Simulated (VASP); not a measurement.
SnPbSe₂ (space group R-3m): computed properties

Method: LDA (Ceperley-Alder, Perdew-Zunger), VASP's LDA PAW potentials (set 64) (plane waves; VASP 6.6.1).

```yaml
space_group: R-3m (166)
cell: a = b = 4.217 Å, c = 20.671 Å, α = β = 90.00°, γ = 120.00°
volume_per_atom: 26.53 Å³/atom
band gap (over mesh and band path): 0.07 eV
smallest direct gap (over mesh and band path): 0.07 eV
band_edge_character: direct, L-Γ at 0.91 to L-Γ at 0.91
density: 7.57 g/cm³
```

Space group R-3m, hexagonal axes (No. 166); a = 4.217 Å, b = 4.217 Å, c = 20.671 Å, α = 90.00°, β = 90.00°, γ = 120.00°

| atom | site | symmetry | x | y | z |
|---|---|---|---|---|---|
| Sn | 3b | -3m | 0.0000 | 0.0000 | 0.5000 |
| Pb | 3a | -3m | 0.0000 | 0.0000 | 0.0000 |
| Se | 6c | 3m | 0.0000 | 0.0000 | 0.2474 |
(The calculation used a cell of 4 atoms; values per cell refer to that cell.)

Unless said otherwise, spin-orbit coupling is left out, though it shifts the bands of the heavy elements here.

The structure comes from a computed database's SnPbSe2 entry (R-3m); how it stands against other phases isn't given here. It was relaxed first, which changed the volume by -7 %. Symmetry was kept, so distortions that lower it aren't found.
